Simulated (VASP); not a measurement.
OSZICAR of a VASP run on YCr$_{3}$ (space group Fm-3m):

**OSZICAR**
```
       N       E                     dE             d eps       ncg     rms          rms(c)
DAV:   1     0.349541722834E+03    0.34954E+03   -0.20986E+04  1208   0.105E+03
DAV:   2    -0.124962400660E+02   -0.36204E+03   -0.35271E+03  1102   0.367E+02
DAV:   3    -0.321311672757E+02   -0.19635E+02   -0.18777E+02  1577   0.801E+01
DAV:   4    -0.332494389821E+02   -0.11183E+01   -0.11074E+01  1519   0.135E+01
DAV:   5    -0.332856869160E+02   -0.36248E-01   -0.36185E-01  1429   0.203E+00    0.441E+01
DAV:   6    -0.416060665076E+02   -0.83204E+01   -0.13061E+02  1321   0.566E+01    0.478E+01
DAV:   7    -0.467826193089E+02   -0.51766E+01   -0.18697E+02  1489   0.531E+01    0.426E+01
DAV:   8    -0.302081701582E+02    0.16574E+02   -0.30925E+01  1405   0.324E+01    0.210E+01
DAV:   9    -0.307643334742E+02   -0.55616E+00   -0.10519E+01  1295   0.125E+01    0.126E+01
DAV:  10    -0.314307435623E+02   -0.66641E+00   -0.78311E-01  1464   0.353E+00    0.885E+00
DAV:  11    -0.320179555764E+02   -0.58721E+00   -0.23119E+00  1415   0.639E+00    0.431E+00
DAV:  12    -0.321075640620E+02   -0.89608E-01   -0.37127E-01  1315   0.356E+00    0.188E+00
DAV:  13    -0.320846895477E+02    0.22875E-01   -0.93153E-02  1332   0.145E+00    0.154E+00
DAV:  14    -0.320877069900E+02   -0.30174E-02   -0.34091E-02  1523   0.832E-01    0.996E-01
DAV:  15    -0.320914016475E+02   -0.36947E-02   -0.47987E-03  1481   0.341E-01    0.660E-01
DAV:  16    -0.320892769188E+02    0.21247E-02   -0.67015E-03  1368   0.423E-01    0.408E-01
DAV:  17    -0.320902324198E+02   -0.95550E-03   -0.13085E-03  1419   0.207E-01    0.188E-01
DAV:  18    -0.320901637599E+02    0.68660E-04   -0.29745E-04  1365   0.712E-02    0.124E-01
DAV:  19    -0.320901604986E+02    0.32613E-05   -0.38629E-04  1336   0.834E-02    0.354E-02
DAV:  20    -0.320901647968E+02   -0.42982E-05   -0.76077E-05  1338   0.346E-02    0.247E-02
DAV:  21    -0.320901673378E+02   -0.25410E-05   -0.11640E-05  1239   0.175E-02    0.162E-02
DAV:  22    -0.320901694300E+02   -0.20921E-05   -0.36115E-06  1124   0.902E-03    0.384E-03
DAV:  23    -0.320901695905E+02   -0.16059E-06   -0.37156E-07   718   0.296E-03
   1 F= -.32090170E+02 E0= -.32086456E+02  d E =-.742749E-02  mag=     3.9887
```

Question: Which electronic solver shows in the log?

Answer: It is blocked Davidson (ALGO = Normal, or the opening steps of other solvers). The INCAR had ALGO = Normal.

Question: How was spin treated?

Answer: Collinear spin (ISPIN = 2): the summary line carries one mag value, 3.99 μB in the cell.

Question: Can the final energy be trusted as converged?

Answer: The run converged. It stopped with EDIFF = 1E-6, NELM = 100 (PBE GGA, plane waves, VASP's PBE PAW potentials (set 64)).  The Cr moments were started parallel, but the run ended ferrimagnetic, with one Cr at -3.67 μB and two at 3.60 μB. Other starting spin orders were not tried, so a lower state may exist.

The structure was generated: YCr3 was put into an ordered model structure, which need not be its known phase. The cell was not relaxed at this level. The k-mesh is coarse (spacing up to 0.38 per Å, 2π included), so the numbers may not be converged in it.
